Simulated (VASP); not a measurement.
Level of theory: vdW-DF2, VASP's PBE PAW potentials (set 64) (plane waves; VASP 6.6.1).

VASP input:

**INCAR**
```
LMAXMIX = 4   # l cut-off of mixed one-centre charges
SYSTEM = Sc
ZAB_VDW = -1.8867
ENCUT = 520   # plane-wave cut-off (eV)
EDIFF = 1E-7   # SCF stop (eV)
PREC = Accurate
ISMEAR = 0   # Gaussian
LUSE_VDW = .TRUE.
LWAVE = .FALSE.
ICHARG = 11   # fixed density
ALGO = Normal   # blocked Davidson
LCHARG = .FALSE.
GGA = ML
LASPH = .TRUE.
LORBIT = 11   # lm-projected
SIGMA = 0.05   # width (eV)
AGGAC = 0.0
NELM = 100
LREAL = .FALSE.   # projection in real space or not
```

File KPOINTS:
```
k-points along high-symmetry lines
10
Line-mode
Reciprocal
  0.000000   0.000000   0.000000 ! GAMMA
  0.000000   0.500000   0.000000 ! M

  0.000000   0.500000   0.000000 ! M
 -0.333333   0.666667   0.000000 ! K

 -0.333333   0.666667   0.000000 ! K
  0.000000   0.000000   0.000000 ! GAMMA

  0.000000   0.000000   0.000000 ! GAMMA
  0.000000   0.000000   0.500000 ! A

  0.000000   0.000000   0.500000 ! A
  0.000000   0.500000   0.500000 ! L

  0.000000   0.500000   0.500000 ! L
 -0.333333   0.666667   0.500000 ! H

 -0.333333   0.666667   0.500000 ! H
  0.000000   0.000000   0.500000 ! A

  0.000000   0.500000   0.500000 ! L
  0.000000   0.500000   0.000000 ! M

 -0.333333   0.666667   0.500000 ! H
 -0.333333   0.666667   0.000000 ! K
```

**POSCAR**
```
Sc
5.1744930
  0.3220210329  -0.5577567730   0.0000000000
  0.3220210329   0.5577567730   0.0000000000
  0.0000000000   0.0000000000   0.9999999161
Sc
2
Cart
  0.3220210329   0.1859192962   0.2499999790
  0.3220210329  -0.1859192962   0.7499999371
```

POTCAR, in this order: Sc_sv (PBE.64 set). Program: vasp_std. Read from the step before: CHGCAR.

What VASP printed:

File OSZICAR:
```
       N       E                     dE             d eps       ncg     rms          rms(c)
DAV:   1     0.404692989552E+03    0.40469E+03   -0.11314E+04  2708   0.157E+03
DAV:   2     0.145324945398E+02   -0.39016E+03   -0.38492E+03  3532   0.659E+02
DAV:   3    -0.585720222266E+01   -0.20390E+02   -0.19360E+02  4390   0.180E+02
DAV:   4    -0.660685128472E+01   -0.74965E+00   -0.60991E+00  4051   0.227E+01
DAV:   5    -0.662048032312E+01   -0.13629E-01   -0.13616E-01  4385   0.344E+00
DAV:   6    -0.662070752891E+01   -0.22721E-03   -0.22711E-03  4176   0.397E-01
DAV:   7    -0.662071234839E+01   -0.48195E-05   -0.48189E-05  4428   0.635E-02
DAV:   8    -0.662071253328E+01   -0.18489E-06   -0.18506E-06  4244   0.108E-02
DAV:   9    -0.662071253827E+01   -0.49840E-08   -0.49504E-08  3046   0.227E-03
   1 F= -.66207125E+01 E0= -.66178185E+01  d E =-.578799E-02
```

OUTCAR:
```
 val. band max:        3.6535635330   @ k =   0.0000   0.3333   0.0000

 cond. band min:       3.6687779304   @ k =   0.0000   0.5000   0.5000



 k-point     1 :       0.0000    0.0000    0.0000
  band No.  band energies     occupation
      1     -45.9415      2.00000
      2     -45.8728      2.00000
      3     -24.7673      2.00000
      4     -24.4443      2.00000
      5     -24.4443      2.00000
      6     -24.3793      2.00000
      7     -24.3793      2.00000
      8     -24.3474      2.00000
      9      -1.4121      2.00000
     10       1.9902      2.00000
     11       4.3605      0.00000
     12       5.0744      0.00000
     13       5.0744      0.00000
     14       5.3456      0.00000
     15       5.5119      0.00000

 k-point     2 :       0.0000    0.0556    0.0000
  band No.  band energies     occupation
      1     -45.9401      2.00000
      2     -45.8724      2.00000
      3     -24.7635      2.00000
      4     -24.4516      2.00000
      5     -24.4469      2.00000
      6     -24.3870      2.00000
      7     -24.3802      2.00000
      8     -24.3493      2.00000
      9      -1.3452      2.00000
     10       2.0453      2.00000
     11       4.2866      0.00000
     12       4.9457      0.00000
     13       5.1218      0.00000
     14       5.4363      0.00000
     15       5.4767      0.00000

 k-point     3 :       0.0000    0.1111    0.0000
  band No.  band energies     occupation
      1     -45.9361      2.00000
      2     -45.8711      2.00000
      3     -24.7521      2.00000
      4     -24.4727      2.00000
      5     -24.4542      2.00000
      6     -24.4090      2.00000
      7     -24.3829      2.00000
      8     -24.3549      2.00000
      9      -1.1475      2.00000
     10       2.2030      2.00000
     11       4.0960      0.00000
     12       4.7004      0.00000
     13       5.2619      0.00000
     14       5.3561      0.00000
     15       5.5969      0.00000

...
```

The density is held fixed in this step, so its total energy and stress have no physical meaning.

The band edges printed above don't mark a gap: Sc is a metal, and they are only the levels next to the Fermi level at the sampled k-points.

The crystal is Sc in the hcp structure, run without spin polarization. It was relaxed first.
